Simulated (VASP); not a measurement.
Computed with PBEsol GGA, VASP's PBE PAW potentials (set 64) (plane waves; VASP).

Input for VASP

**INCAR**
```
# general
SYSTEM   =  GeO2
PREC     =  Accurate
ENCUT    =  520   # plane-wave cut-off (eV)
LREAL    =  F   # projection in real space or not
LASPH    =  T   # aspherical one-centre terms

# electronic loop
EDIFF    =  1E-6   # SCF stop (eV)
NELM     =  100
ALGO     =  Normal
LMAXMIX  =  4

# smearing
ISMEAR   =  0   # Gaussian
SIGMA    =  0.05

# functional
GGA      =  PS   # PBEsol

# ions
IBRION   =  2   # conjugate gradients
NSW      =  60
ISIF     =  3
EDIFFG   =  -0.02

# output
LWAVE    =  F
LCHARG   =  F
```

File KPOINTS:
```
K-points
0
Gamma
 5 5 4
```

File POSCAR:
```
GeO2
1.0
  2.5091973461  -4.3460576590   0.0000000000
  2.5091973461   4.3460576590   0.0000000000
  0.0000000000   0.0000000000   5.6894848625
Ge O
3 6
Cart
  3.6420904764  -2.3838290310   1.8964930577
  2.7526084316  -0.0000000000   0.0000000000
  3.6420904764   2.3838290310   3.7929918048
  1.7520271726   0.4063739388   1.3863167993
  3.7904509812   1.3141131987   5.1793086041
  1.9851138843  -2.6255705211   2.4066693161
  3.7904509812  -1.3141131987   0.5101762584
  1.7520271726  -0.4063739388   4.3031680632
  1.9851138843   2.6255705211   3.2828155464
```

POTCAR, in this order: Ge_d O (PBE.64 set). Program: vasp_std.

Problem. Predict the energy per atom (σ→0), volume per atom.

Solution. 
```yaml
energy per atom (σ→0): -6.776 eV/atom
volume_per_atom: 13.67 Å³/atom
```

**OSZICAR**
```
...
DAV:   1    -0.609813541706E+02   -0.18097E-02   -0.82431E-01  1932   0.611E+00    0.396E-01
DAV:   2    -0.609806447841E+02    0.70939E-03   -0.22417E-02  1882   0.107E+00    0.171E-01
DAV:   3    -0.609801358361E+02    0.50895E-03   -0.14111E-03  2418   0.464E-01    0.659E-02
DAV:   4    -0.609800575322E+02    0.78304E-04   -0.42104E-04  2602   0.236E-01    0.253E-02
DAV:   5    -0.609800603654E+02   -0.28332E-05   -0.14734E-04  1756   0.976E-02    0.123E-02
DAV:   6    -0.609800621370E+02   -0.17716E-05   -0.58482E-06  1940   0.188E-02    0.530E-03
DAV:   7    -0.609800621244E+02    0.12658E-07   -0.13443E-06  1058   0.104E-02
   8 F= -.60980062E+02 E0= -.60980062E+02  d E =-.771437E-03
```

The compound is GeO2 in the quartz structure, a metastable form; rutile is stable. This run relaxes it. Symmetry was kept, so distortions that lower it aren't found. The start is the result of an earlier pass.
